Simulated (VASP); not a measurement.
**Question.** What does LDA (Ceperley-Alder, Perdew-Zunger), VASP's LDA PAW potentials (set 64) (VASP) give for CsPbBr₃ (cubic perovskite)?

**Answer.** 
```
Property                                                                                                            Result
-----------------------------------------------  -------------------------------------------------------------------------
space group                                                                                                    Pm-3m (221)
cell                                             a = 5.779 Å, b = 5.779 Å, c = 5.779 Å, α = 90.00°, β = 90.00°, γ = 90.00°
volume per atom                                                                                              38.60 Å³/atom
band gap (over mesh and band path)                                                                                 1.16 eV
smallest direct gap (over mesh and band path)                                                                      1.16 eV
band-edge character without spin-orbit coupling                                                             direct, R to R
band gap with spin-orbit coupling                                                                                  0.08 eV
density                                                                                                         4.99 g/cm³
optical Γ-point spectrum                                                        28i (×3), 23i (×3), 23 (×3), 114 (×3) cm⁻¹
```
 Unless said otherwise, spin-orbit coupling is left out, though it shifts the bands of the heavy elements here.

The compound is CsPbBr3 in the cubic perovskite structure, the ideal cubic form; the compound distorts at low or room temperature. It was relaxed first. Symmetry was kept, so distortions that lower it aren't found. The Γ-point frequencies leave out LO–TO splitting, so the polar modes are given at their transverse values; i marks imaginary ones.
